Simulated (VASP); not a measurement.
# CF4 in VASP: notebook, part 2 of 2

VASP 6.6.1. Earlier steps stand in the parts before.

## 4. Single point, PBE+D3(BJ)

File INCAR:

```
SYSTEM = CF4
PREC = Accurate
ENCUT = 520
EDIFF = 1E-7
ISMEAR = -1
SIGMA = 0.05
LREAL = Auto
LASPH = .TRUE.
NELM = 80
ALGO = Normal
ISIF = 2
LWAVE = .FALSE.
LCHARG = .FALSE.
GGA = PE
IVDW = 12
NBANDS = 154
```

File KPOINTS:

```
Automatic mesh
0
G
  1 1 1
  0 0 0
```

File POSCAR:

```
CF4
1.0
    8.9958830000      0.0000000000      0.0000000000
    0.0000000000      8.9958830000      0.0000000000
    0.0000000000      0.0000000000      8.9958830000
C F
8 32
Direct
    0.1592728585      0.2332844925      0.8943646777
    0.5387575628      0.7356809776      0.7234086971
    0.7576465812      0.8995781737      0.1534813203
    0.9876517958      0.7376151958      0.6046432574
    0.3147995589      0.9172529256      0.3444242216
    0.5254514760      0.3759386377      0.3248819488
    0.6199391433      0.2380088758      0.8616385962
    0.0342712327      0.2891433781      0.3631550121
    0.1927214927      0.3587752308      0.8239769237
    0.2594631344      0.1900536056      0.9942214678
    0.0303138669      0.2507925014      0.9627070517
    0.1516693803      0.1290701535      0.7885829551
    0.5763303058      0.8618942687      0.6443725424
    0.6191498933      0.7327129532      0.8447864429
    0.3840979257      0.7396939244      0.7559124546
    0.5569992407      0.6145811367      0.6475851231
    0.7076570471      0.9925429221      0.2592408105
    0.8807028726      0.8365382253      0.2044601958
    0.6616915760      0.7921957189      0.1247237208
    0.7821022128      0.9799149233      0.0282907192
    0.8696089089      0.8231876737      0.5558765048
    1.0801385478      0.8145392731      0.6869920385
    0.9339272198      0.6273647623      0.6797665110
    1.0659320491      0.6913273550      0.4837546242
    0.3872215768      0.9842502398      0.2377198547
    0.3655116457      0.7792231180      0.3460249539
    0.3426122816      0.9896082464      0.4688255728
    0.1644530059      0.9262125797      0.3175674917
    0.3997272975      0.4423134449      0.3758719405
    0.4998397600      0.3154220658      0.1982462422
    0.6283318714      0.4778519240      0.3200575196
    0.5655253631      0.2753704111      0.4302857207
    0.7054226917      0.3303733497      0.9520910843
    0.5345445244      0.1460334689      0.9459882926
    0.5397802528      0.3147773265      0.7727201432
    0.7104916771      0.1497462784      0.7896056452
   -0.0629510188      0.3747825533      0.2843967624
    0.1452886837      0.2513038464      0.2683338589
    0.0928869351      0.3405446692      0.4995952037
   -0.0293578740      0.1620407913      0.3951585409
```

Started as:

```
$ cat potpaw_PBE.64/C/POTCAR potpaw_PBE.64/F/POTCAR > POTCAR
$ mpirun -np 1 vasp_gam > vasp.out
```

Run time: 1.7 min. Hardware: 1 thread of AMD EPYC 9R45 (Zen 5), shared host; peak memory 0.6 GiB.

The run converged. Its results:

```
Free energy                : -204.5453 eV
Pressure                   : 1.5 GPa
Largest force              : 3.185 eV/Å
Band gap on the k mesh     : 8.54 eV, direct
Dispersion energy per atom : -0.029 eV
```

Forces on the atoms (eV/Å):
```
C   -0.067 -0.507 -0.556
C   -2.225  1.810 -0.214
C    0.169  0.699  0.112
C   -0.150  1.187 -2.061
C   -1.014  0.487 -0.401
C   -1.054  0.368  2.983
C    1.335 -1.077  2.615
C    1.057 -0.823 -0.060
F    0.706  1.038  0.181
F    0.483  0.351  0.238
F   -1.030 -0.029  0.339
F   -0.345 -0.829 -0.308
F   -0.532 -1.141  0.468
F    0.236  0.009  0.900
F    1.788  0.472  0.014
F    0.674 -1.186 -1.289
F   -0.389  0.097  0.056
F    1.021 -0.149 -0.113
F   -0.924 -0.392 -0.067
F    0.307 -0.361  0.275
F    0.888 -0.247  0.282
F    0.422  1.029  0.843
F   -0.664 -1.767  0.885
F   -0.494 -0.326  0.119
F    0.565  1.195 -1.790
F   -0.427 -1.151  0.657
F    0.035  0.080  1.369
F    0.863 -0.555  0.057
F   -0.462  0.055 -0.092
F   -0.139 -1.053 -1.847
F    1.549  1.212 -0.598
F    0.082 -0.494 -0.320
F   -0.912 -0.513 -0.549
F   -0.064  0.649  0.223
F   -1.420  1.520 -1.332
F    1.272 -0.565 -1.234
F    0.791  0.350  1.452
F    0.499  1.059  0.356
F   -0.993  0.477 -2.292
F   -1.441 -0.980  0.703
```

Stress tensor (GPa, compression positive):
```
 1.06  0.48 -0.76
 0.48  2.15  0.18
-0.76  0.18  1.31
```

Levels at points of the mesh, in eV from the valence-band top:
```tsv
k point	band 124	band 125	band 126	band 127	band 128	band 129	band 130	band 131	band 132	band 133
(0.00, 0.00, 0.00)	-0.09	-0.06	-0.04	-0.01	0.00	8.54	9.79	10.45	10.58	10.63
```

PBE gaps usually lie below the measured ones, often by a third to a half.

## 5. Single point, PBE+D3(BJ)

File INCAR:

```
ALGO = Normal ; EDIFF = 1E-6
ENCUT = 520 ; GGA = PE
ISIF = 2 ; ISMEAR = -1
IVDW = 12 ; LASPH = T
LCHARG = T ; LELF = T
LREAL = Auto ; LVHAR = T
LWAVE = F ; NBANDS = 154
NELM = 80 ; PREC = Accurate
SIGMA = 0.05
```

File KPOINTS:

```
k-points
0
Gamma
  1 1 1
```

File POSCAR:

```
CF4
1.0
    8.9958830000      0.0000000000      0.0000000000
    0.0000000000      8.9958830000      0.0000000000
    0.0000000000      0.0000000000      8.9958830000
C F
8 32
Direct
    0.1809049762      0.2260478488      0.8849270272
    0.5392244430      0.7399940617      0.7163276801
    0.7644052285      0.8985999484      0.1629300870
    0.9754350963      0.7371816641      0.6184273406
    0.3098973164      0.9254677945      0.3413228029
    0.4976943342      0.3553069776      0.3299842828
    0.6346014060      0.2124860895      0.8592041493
    0.0215987691      0.2704459362      0.3353311732
    0.1811273001      0.3553625586      0.8091812666
    0.2812175303      0.2295272182      0.9947995100
    0.0410743448      0.2097515052      0.9441207717
    0.2055384669      0.1124403241      0.7948302574
    0.5970397792      0.8622611032      0.6364133460
    0.6183384110      0.7068455648      0.8366716197
    0.4039069872      0.7733648826      0.7588582466
    0.5442934284      0.6238742767      0.6239409739
    0.7155828950      0.9848282820      0.2746367422
    0.8758895597      0.8170070687      0.2183554410
    0.6544660485      0.7997880808      0.1301150760
    0.7906616838      0.9733786000      0.0446982247
    0.8560360334      0.7941188208      0.5534865227
    1.0409428402      0.8288680500      0.7075347690
    0.9274909422      0.6150924817      0.6785103808
    1.0840514489      0.6918275838      0.5078211889
    0.3812966443      0.9839389863      0.2225462470
    0.3621100897      0.7920845569      0.3676126068
    0.3318073390      1.0182213352      0.4591878307
    0.1579833797      0.9219106118      0.3027384860
    0.3704138882      0.4349878717      0.3498489253
    0.5041083794      0.2833963047      0.2053161430
    0.6150813656      0.4531406200      0.3465362989
    0.5152912727      0.2481801953      0.4311861326
    0.7301117633      0.2924448884      0.9637519741
    0.5387464466      0.1158752287      0.9312148680
    0.5589556912      0.3132544076      0.7819021212
    0.7210854121      0.1321715723      0.7802013432
   -0.0737893101      0.3651225789      0.2745144640
    0.1258798052      0.2251140883      0.2369861858
    0.0969554628      0.3234479595      0.4520401166
   -0.0539691323      0.1509134790      0.3652115084
```

Potentials or basis: VASP PAW PBE potentials, release 64 (C, F).

Started as:

```
$ cat potpaw_PBE.64/C/POTCAR potpaw_PBE.64/F/POTCAR > POTCAR
$ mpirun -np 1 vasp_gam > vasp.out
```

OUTCAR:

```text
EDIFF = 1E-6
   ENCUT = 520
   GGA = PE
   ISIF = 2
   ISMEAR = -1
   IVDW = 12
   LASPH = T
   LREAL = Auto
   NELM = 80
   PREC = Accurate
 IVDW          = 12

 ion  position               nearest neighbor table
   1  0.181  0.226  0.885-  12 1.32  10 1.34   9 1.35  11 1.37
   2  0.539  0.740  0.716-  15 1.31  14 1.33  16 1.34  13 1.41
   3  0.764  0.899  0.163-  20 1.28  18 1.34  17 1.34  19 1.36
   4  0.975  0.737  0.618-  22 1.29  23 1.30  21 1.33  24 1.45
   5  0.310  0.925  0.341-  26 1.31  25 1.35  27 1.36  28 1.41
   6  0.498  0.355  0.330-  30 1.30  32 1.34  29 1.36  31 1.38
   7  0.635  0.212  0.859-  36 1.28  35 1.33  34 1.39  33 1.46
   8  0.022  0.270  0.335-  40 1.30  37 1.33  39 1.34  38 1.35
   9  0.181  0.355  0.809-   1 1.35
  10  0.281  0.230  0.995-   1 1.34
  11  0.041  0.210  0.944-   1 1.37
  12  0.206  0.112  0.795-   1 1.32
  13  0.597  0.862  0.636-   2 1.41
  14  0.618  0.707  0.837-   2 1.33
[... 24 lines left out ...]
  39  0.097  0.323  0.452-   8 1.34
  40  0.946  0.151  0.365-   8 1.30

  LATTYP: Found a simple cubic cell.
 ALAT       =     8.9958830000

  Lattice vectors:

[... 237 lines left out ...]

 k-point     1 :       0.0000    0.0000    0.0000
  band No.  band energies     occupation
      1     -31.1827      2.00000
      2     -31.0545      2.00000
      3     -30.9838      2.00000
      4     -30.9608      2.00000
      5     -30.8811      2.00000
      6     -30.7908      2.00000
[... 132 lines left out ...]
    139       5.2372      0.00000
    140       5.4486      0.00000
 [bands above 140 left out]

------------------------ aborting loop because EDIFF is reached ----------------------------------------

 Edisp (eV)   -1.18526

 E8    (eV) :    -0.2702

  FORCE on cell =-STRESS in cart. coord.  units (eV):
  Direction    XX          YY          ZZ          XY          YZ          ZX
  --------------------------------------------------------------------------------------
  -------------------------------------------------------------------------------------
  Total      -1.28245     3.80215     6.74675    -1.23901    -2.39288    -3.66347
  in kB      -2.82241     8.36774    14.84821    -2.72680    -5.26624    -8.06253
  external pressure =        6.80 kB  Pullay stress =        0.00 kB

 VOLUME and BASIS-vectors are now :
 -----------------------------------------------------------------------------
  energy-cutoff  :      520.00
  volume of cell :      728.00
      direct lattice vectors                 reciprocal lattice vectors
     8.995883000  0.000000000  0.000000000     0.111161962  0.000000000  0.000000000
     0.000000000  8.995883000  0.000000000     0.000000000  0.111161962  0.000000000
     0.000000000  0.000000000  8.995883000     0.000000000  0.000000000  0.111161962

 POSITION                                       TOTAL-FORCE (eV/Angst)
 -----------------------------------------------------------------------------------
      1.62740      2.03350      7.96070        -1.372920      0.500358      0.684338
      4.85080      6.65690      6.44400         1.124181      0.909942     -1.259838
      6.87650      8.08370      1.46570        -1.870827     -2.229905      2.340476
      8.77490      6.63160      5.56330         0.934606     -1.371492     -3.337969
      2.78780      8.32540      3.07050        -1.200197      1.585655     -1.021177
      4.47720      3.19630      2.96850         0.986795      0.995730      1.625665
[... 32 lines left out ...]
      0.87220      2.90970      4.06650        -0.667700      0.468002      0.455971
      8.51038      1.35760      3.28540        -1.241113     -1.678231      1.560186
 -----------------------------------------------------------------------------------
    total drift:                                0.017350     -0.010906     -0.029268

  FREE ENERGIE OF THE ION-ELECTRON SYSTEM (eV)
  ---------------------------------------------------
  free  energy   TOTEN  =      -204.2370576294 eV

  energy  without entropy=     -204.2370576293  energy(sigma->0) =     -204.23705763
```

stdout:

```text
POSCAR found type information on POSCAR C F
 POSCAR found :  2 types and      40 ions
 scaLAPACK will be used
 LDA part: xc-table for (Slater+PW92), standard interpolation
 POSCAR, INCAR and KPOINTS ok, starting setup
 FFT: planning ... GRIDC
 FFT: planning ... GRID_SOFT
 FFT: planning ... GRID
 WAVECAR not read
 entering main loop
```

Wall time 96 s (1 thread of AMD EPYC 9R45 (Zen 5), shared host); peak memory 0.59 GiB.

Results:

```
Free energy                : -204.2371 eV
Pressure                   : 0.7 GPa
Largest force              : 3.735 eV/Å
Band gap on the k mesh     : 8.32 eV, direct
Dispersion energy per atom : -0.030 eV
```

Forces on the atoms (eV/Å):
```
C   -1.373  0.500  0.684
C    1.124  0.910 -1.260
C   -1.871 -2.230  2.340
C    0.935 -1.371 -3.338
C   -1.200  1.586 -1.021
C    0.987  0.996  1.626
C    0.018  1.031  3.084
C    1.205 -0.462 -1.018
F    0.344 -0.098 -0.038
F   -0.116  0.108 -0.303
F    0.614 -0.014 -0.167
F    0.384 -0.419 -0.477
F   -0.599 -1.111  1.294
F    0.690  0.323  0.195
F   -1.201  0.159 -0.007
F   -0.348 -0.239 -0.191
F   -0.135  0.650  0.010
F    0.961  0.224 -0.574
F   -0.354 -0.156 -0.080
F    1.389  1.287 -1.606
F    0.159  1.224 -0.799
F    0.504  0.971  1.153
F    0.084 -1.807  1.755
F   -1.409  0.833  1.251
F   -0.063 -0.096  0.156
F   -0.071 -0.661  0.386
F   -0.508 -0.843 -0.427
F    1.826 -0.225  0.872
F    0.620 -0.708 -0.290
F   -0.304  0.301 -2.295
F   -0.734 -0.430 -0.454
F   -0.367  0.106  1.473
F   -1.966 -1.234 -1.303
F    0.738  1.298 -0.220
F   -0.070 -0.094  0.034
F    1.421 -0.963 -1.806
F    0.220  1.193 -0.049
F    0.375  0.672 -0.607
F   -0.668  0.468  0.456
F   -1.241 -1.678  1.560
```
